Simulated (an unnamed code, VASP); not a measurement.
# Ga8SbAs7: VASP beside the unnamed code, part 2 of 2

Aim: how closely do two programs agree when they are given the same cell, functional and k mesh? The cell is taken from a series of runs on this material, whose earlier steps may have relaxed, scaled, displaced or heated it; both programs get it as it stands.

VASP 6.6.1 and the unnamed code.

So far: The structure; VASP: relaxation of cell and atoms, PBEsol.

### 3. The unnamed code: relaxation of cell and atoms, PBEsol

Level of this step: the unnamed code beside VASP: Kohn-Sham DFT, plane waves, PBEsol (unnamed code).

The unnamed code runs on its PAW soft_1 files.

The same cell, functional, mesh and smearing now go to the unnamed code.

File input.yaml:

```yaml
crystal:
  lattice:
    - [0.0, 5.708375, 5.708375]
    - [5.708375, 0.0, 5.708375]
    - [5.708375, 5.708375, 0.0]
  atoms:
    - { symbol: Sb, position: [0.375, 0.375, 0.375] }
    - { symbol: As, position: [0.375, 0.375, 0.875] }
    - { symbol: As, position: [0.375, 0.875, 0.375] }
    - { symbol: As, position: [0.375, 0.875, 0.875] }
    - { symbol: As, position: [0.875, 0.375, 0.375] }
    - { symbol: As, position: [0.875, 0.375, 0.875] }
    - { symbol: As, position: [0.875, 0.875, 0.375] }
    - { symbol: As, position: [0.875, 0.875, 0.875] }
    - { symbol: Ga, position: [0.0, 0.0, 0.0] }
    - { symbol: Ga, position: [0.0, 0.0, 0.5] }
    - { symbol: Ga, position: [0.0, 0.5, 0.0] }
    - { symbol: Ga, position: [1.0, 0.5, 0.5] }
    - { symbol: Ga, position: [0.5, 0.0, 0.0] }
    - { symbol: Ga, position: [0.5, 1.0, 0.5] }
    - { symbol: Ga, position: [0.5, 0.5, 0.0] }
    - { symbol: Ga, position: [0.5, 0.5, 0.5] }
kpoints:
  mp_grid: { grid: [4, 4, 4] }
scf:
  occupations: { method: fermi_dirac, width: 0.02 }
hamiltonian:
  xc: pbesol
  pseudopotentials: { kind: paw, paw: { folder: soft_1 }, xc_functional: pbe }
basis:
  ecutwfc: 600
output:
  forces: true
  stress: true
relax:
  f_tol: 0.005
  max_steps: 70
  cell: { stress_tol: 0.02, p_target: 0 }
```

Command:

```
$ dft run input.yaml --threads 4 --pin off --max-ram 10240MiB --backend cpu --events-out ev --progress --plain --runs-dir out
```

Numbers of over 12 decimals in the logs are rounded to 6 here.

The program printed:

```text
Engine: dft, aarch64-unknown-linux-gnu
Pseudopotentials: kind: paw
Pseudopotential: Sb, paw, valence charge 15, recommended cutoff 420 eV (normal), soft_1/Sb.paw
Pseudopotential: As, paw, valence charge 15, recommended cutoff 420 eV (normal), soft_1/As.paw
Pseudopotential: Ga, paw, valence charge 13, recommended cutoff 420 eV (normal), soft_1/Ga.paw
Functional definition: PBEsol
  exchange = pbesol_x
  correlation = pbesol_c
Crystal: 16 atoms, lattice volume = 372.021 Å³
Basis set: ecut = 600 eV, 12339 PW (Γ), exchange–correlation on 144×144×144 points (8 copies of the dense FFT grid, shifted against one another)
Bands: 135, of which v1, the nominal top of the filled ones, is band 112 counted from 1 (111 counted from 0)
Symmetry: 24 space group operations
Space group: F-43m (ITA 216), of the structure as read, at distance tolerance 7.2e-5 Å
k-points: 8 of 64 (time reversal used)
Non-local potential: Sb, projectors of the file, l = 0: 2, l = 1: 2, l = 2: 2, l = 3: 1
Non-local potential: As, projectors of the file, l = 0: 2, l = 1: 2, l = 2: 3, l = 3: 1
Non-local potential: Ga, projectors of the file, l = 0: 2, l = 1: 2, l = 2: 3, l = 3: 1
PAW form: soft (Blöchl's): semilocal exchange-correlation on the pseudo side does not see the compensation charge
PAW frozen core: Sb, regenerated for the run's functional, and the local potential with it (the file was generated under x = pbe(κ = 0.804, μ = 0.219515), c = pbe(β = 0.066725))
PAW frozen core: As, regenerated for the run's functional, and the local potential with it (the file was generated under x = pbe(κ = 0.804, μ = 0.219515), c = pbe(β = 0.066725))
PAW frozen core: Ga, regenerated for the run's functional, and the local potential with it (the file was generated under x = pbe(κ = 0.804, μ = 0.219515), c = pbe(β = 0.066725))
PAW one-centre angular grid: Sb, 590 points (default); XC on 64 Gauss nodes
PAW one-centre angular grid: As, 590 points (default); XC on 64 Gauss nodes
PAW one-centre angular grid: Ga, 590 points (default); XC on 64 Gauss nodes
Initial density: superposition of atomic densities (chi_scale 0.1, normalization cell, long waves kept (reshape's long-wave potential 0.02 eV rms))
Initial wavefunctions: pseudopotential atomic-orbital guess
Functional: x = pbesol(κ = 0.804, μ = 0.123457), c = pbesol(β = 0.046)
SCF iter   1: F=—  HF=-70050.066102 eV  |F-HF|=—  |Δ(HF+E_count)|=         —  Δρ=4.12e-2  dr2=3.69e0  ethr=3.10e-3  ⟨swp⟩=6.0  Hψ=3737  notcnv=0  defer=6
preconditioner: auto → Resta (q_TF=auto, 2.507 Å⁻¹)  ε∞=3.5  [insulator: Δε(μ)=0.370 eV  Ē_g=14.612 eV  σ=0.020 eV  W_gap=1.00  n_scr=112 (ndim 8)  ℏωp=23.1 eV  f_vac=0.001  D(μ)=0.00/eV (n_scr^D=0)  ε∞_Penn≈3.5]
SCF iter   2: F=—  HF=-70049.515892 eV  |F-HF|=—  |Δ(HF+E_count)|=   5.50e-1  Δρ=2.32e-2  dr2=1.34e0  ethr=1.65e-3  ⟨swp⟩=2.0  Hψ=1303  notcnv=0  defer=128
SCF iter   3: F=—  HF=-70049.176992 eV  |F-HF|=—  |Δ(HF+E_count)|=   3.39e-1  Δρ=2.05e-3  dr2=1.91e-2  ethr=6.00e-4  ⟨swp⟩=2.5  Hψ=1216  notcnv=0  defer=128
SCF iter   4: F=—  HF=-70049.180222 eV  |F-HF|=—  |Δ(HF+E_count)|=   3.23e-3  Δρ=1.67e-3  dr2=9.06e-3  ethr=8.53e-6  ⟨swp⟩=2.5  Hψ=1914  notcnv=0  defer=128
SCF iter   5: F=—  HF=-70049.181827 eV  |F-HF|=—  |Δ(HF+E_count)|=   1.61e-3  Δρ=4.58e-4  dr2=8.49e-4  ethr=4.05e-6  ⟨swp⟩=2.1  Hψ=1585  notcnv=0  defer=128
SCF iter   6: F=—  HF=-70049.181751 eV  |F-HF|=—  |Δ(HF+E_count)|=   7.61e-5  Δρ=1.88e-4  dr2=1.26e-4  ethr=3.79e-7  ⟨swp⟩=2.0  Hψ=1848  notcnv=0  defer=128
SCF iter   7: F=—  HF=-70049.181919 eV  |F-HF|=—  |Δ(HF+E_count)|=   1.67e-4  Δρ=6.80e-5  dr2=1.24e-5  ethr=5.64e-8  ⟨swp⟩=2.0  Hψ=1529  notcnv=0  defer=128
SCF iter   8: F=—  HF=-70049.182016 eV  |F-HF|=—  |Δ(HF+E_count)|=   9.77e-5  Δρ=2.45e-5  dr2=1.65e-6  ethr=5.54e-9  ⟨swp⟩=2.0  Hψ=1977  notcnv=0  defer=128
SCF iter   9: F=—  HF=-70049.182018 eV  |F-HF|=—  |Δ(HF+E_count)|=   2.05e-6  Δρ=8.85e-6  dr2=2.01e-7  ethr=7.38e-10  ⟨swp⟩=2.0  Hψ=1569  notcnv=0  defer=128
SCF iter  10: F=-70049.182018 eV  HF=-70049.182018 eV  |F-HF|=4.08e-8  |Δ(HF+E_count)|=   9.80e-8  Δρ=2.72e-6  dr2=2.24e-8  ethr=4.46e-11  ⟨swp⟩=5.0  Hψ=3827  notcnv=0
SCF 1 converged in 10 iterations: F = -70049.182018 eV  dr2 = 2.24e-8
  greatest PAW one-centre occupation: 0.999 electrons in one spin orbital (limit 2), on the As atom at site 6 (counted from 0), in its partial waves of l = 2
relax step   1: F+E_penalty+E_count = -70049.18201829 eV  Δ(F+E_penalty+E_count) = +0.000e0 eV  max|allowed force component| = 7.828e-1 eV/Å  Δτ_max = 0.0000 Å  P = +0.631 GPa  Ω = 372.021 Å³  (10 SCF iters, dr2 threshold 1.00e-7 eV, accepted)
[...]
relax step   3: F+E_penalty+E_count = -70049.41823963 eV  Δ(F+E_penalty+E_count) = -4.260e-2 eV  max|allowed force component| = 3.545e-2 eV/Å  Δτ_max = 0.0343 Å  P = -0.086 GPa  Ω = 374.590 Å³  energy of the carried Pulay correction = -3.162e-5 eV  (8 SCF iters, dr2 threshold 1.60e-6 eV, accepted)
[...]
relax step   4: F+E_penalty+E_count = -70049.41928071 eV  Δ(F+E_penalty+E_count) = -1.041e-3 eV  max|allowed force component| = 2.066e-3 eV/Å  Δτ_max = 0.0049 Å  P = -0.003 GPa  Ω = 374.133 Å³  energy of the carried Pulay correction = -2.601e-5 eV  (6 SCF iters, dr2 threshold 7.85e-8 eV, accepted)
[...]
relax step   5: F+E_penalty+E_count = -70049.41930255 eV  Δ(F+E_penalty+E_count) = -2.184e-5 eV  max|allowed force component| = 2.073e-3 eV/Å  Δτ_max = 0.0000 Å  P = -0.003 GPa  Ω = 374.133 Å³  stress off target by 3.48e-3 GPa  SCF on the basis re-selected at this cell (its energy is not comparable with the rows above)  (6 SCF iters)
basis re-selected at this cell: Δ(F+E_penalty+E_count) = -2.184e-5 eV, ΔP = +0.000 GPa vs the last step (what re-selecting the basis moved, of the pressure what is left beyond the Pulay correction that the steps carried, after the strain that the cell walked since its last selection, with what the two solves' SCF thresholds leave and, on support functions, any second-order correction that the steps lacked; it is no m [...]
SCF converged after 6 iterations
Free energy (F): -70049.419303 eV
Harris-Foulkes:  -70049.419303 eV  (|F-HF|=1.46e-11)
Internal energy: -70049.418373 eV  (E = F + TS)
E sigma→0 (E₀):  -70049.418838 eV
Entropy (-TS):   -0.000929 eV (-0.058 meV/atom)
Fermi energy:    7.863438 eV
--- Per-component energies (eV) ---
  E_band       = -2533.504285
  E_kinetic    = 1743.512354
  E_local      = -29106.333120  (includes V_loc(G=0)·N_el)
  E_nonlocal   = -3085.843952
  E_hartree    = 16691.598193
  E_xc         = -1089.987163
  E_vxc        = -1054.521248  (∫ρ·V_xc dr)
  E_paw        = -33885.872097  (= ΣΔE_a)
  E_vpaw       = -4413.514368  (= ΣTr[D̂ρ^β])
  E_aug_tail   = -0.000006  (compensation charges beyond the density's cutoff)
  E_ewald      = -21330.493283
  E_core_change = 14.000699  (= ΣΔE_core)
  E_smearing   = -0.000929  (= −TS)
  E_closure    = -0.000000  (closes the sum)
  Σ components = -70049.419303   (vs F -70049.419303, Δ=0.00e0)
--- Forces (eV/Å), atoms counted from 1 ---
  atom   1  Sb     0.00000000    -0.00000000    -0.00000000
  atom   2  As     0.00000000    -0.00000000    -0.00207324
  atom   3  As     0.00000000    -0.00207324    -0.00000000
  atom   4  As     0.00207324    -0.00000000    -0.00000000
  atom   5  As    -0.00207324    -0.00000000    -0.00000000
  atom   6  As    -0.00000000     0.00207324    -0.00000000
  atom   7  As     0.00000000    -0.00000000     0.00207324
  atom   8  As     0.00000000    -0.00000000    -0.00000000
  atom   9  Ga    -0.00059095    -0.00059095    -0.00059095
  atom  10  Ga     0.00059095     0.00059095    -0.00059095
  atom  11  Ga     0.00059095    -0.00059095     0.00059095
  atom  12  Ga    -0.00057956     0.00057956     0.00057956
  atom  13  Ga    -0.00059095     0.00059095     0.00059095
  atom  14  Ga     0.00057956    -0.00057956     0.00057956
  atom  15  Ga     0.00057956     0.00057956    -0.00057956
  atom  16  Ga    -0.00057956    -0.00057956    -0.00057956
  max |Σ_I F_I| component: 6.69e-17 eV/Å
--- Stress (GPa, compression-positive) ---
       -0.003480      -0.000000      -0.000000
       -0.000000      -0.003480       0.000000
       -0.000000       0.000000      -0.003480
  P = ⅓ Tr σ = -0.0035 GPa (-0.035 kbar)
--- Relaxed structure (4 steps of the walk, 4 accepted, 1 SCFs on fresh bases) ---
  F+E_penalty+E_count = -70049.41930255 eV   max|allowed force component| = 2.073e-3 eV/Å   (the final SCF, on the basis selected at the relaxed cell)
  cell:  # Å, volume = 374.1330 Å³
    - [0, 5.719157, 5.719157]
    - [5.719157, 0, 5.719157]
    - [5.719157, 5.719157, 0]
  atoms:
    - { symbol: Sb, position: [0.375, 0.375, 0.375] }
    - { symbol: As, position: [0.375004, 0.375004, 0.874996] }
    - { symbol: As, position: [0.375004, 0.874996, 0.375004] }
    - { symbol: As, position: [0.375004, 0.874996, 0.874996] }
    - { symbol: As, position: [0.874996, 0.375004, 0.375004] }
    - { symbol: As, position: [0.874996, 0.375004, 0.874996] }
    - { symbol: As, position: [0.874996, 0.874996, 0.375004] }
    - { symbol: As, position: [0.875000, 0.875000, 0.875000] }
    - { symbol: Ga, position: [-0.000290065, -0.000290065, -0.000290065] }
    - { symbol: Ga, position: [-0.000290065, -0.000290065, 0.500870] }
    - { symbol: Ga, position: [-0.000290065, 0.500870, -0.000290065] }
    - { symbol: Ga, position: [0.986394, 0.504535, 0.504535] }
    - { symbol: Ga, position: [0.500870, -0.000290065, -0.000290065] }
    - { symbol: Ga, position: [0.504535, 0.986394, 0.504535] }
    - { symbol: Ga, position: [0.504535, 0.504535, -0.013606] }
    - { symbol: Ga, position: [0.504535, 0.504535, 0.504535] }
```

Together with a second run for the bands and any earlier pass of the relaxation (not shown), it took 3.2 min on 4 threads of Arm Neoverse V1, shared host.

The column dr2 measures how far the density is from self-consistency, as an energy; F and HF (Harris–Foulkes) agree once it is small.

### 4. Side by side

Known differences besides the potentials themselves: the data sets hold 224 valence electrons in the unnamed code (on its PAW soft_1 files) and 144 in VASP; the cutoff is 600 eV in the unnamed code and 500 eV in VASP; the unnamed code makes its cores anew for this functional, VASP keeps those of its PBE data sets; the unnamed code adds a Pulay correction to the stress that steers its cell, VASP none. Total energies have different zeros and are not compared.

Compared:

| quantity | unnamed code | VASP | difference |
| --- | --- | --- | --- |
| volume (Å³) | 374.13 | 374.77 | -0.17 % |
| edge a after relaxation, in the typed setting (Å) | 8.088 | 8.093 | -0.06 % |

### 5. Results

| Property | Result |
| --- | --- |
| difference in volume (relaxation of cell and atoms, PBEsol) | -0.17 % |

The difference in volume is -0.17 % (relaxation of cell and atoms, PBEsol), within the 1.2 % picked in this series as the mark of a large difference, as far as the stopping tolerances let one tell. The data sets hold unlike numbers of valence electrons (224 in the unnamed code and 144 in VASP), so part of the differences may come from the potentials. 2 further pairs of this series are not shown here. Such differences can come from data sets, numerical settings and the points named under the comparisons, not from the functional's error against experiment.

[Lines on the potential files, build, host, timing and source positions are cut from VASP's logs without a mark.]

[Logs are printed without paths, hosts, clocks, repeated set-up lines and the standing remarks that a program may print on its own settings, such as how far it seeks lower states.]

[Hosts, paths, dates, database ids (printed as entryN), source tags and the programs' standing remarks are cut or masked in the printed files.]

[VASP runs that did not converge can be left out without a line of their own.]
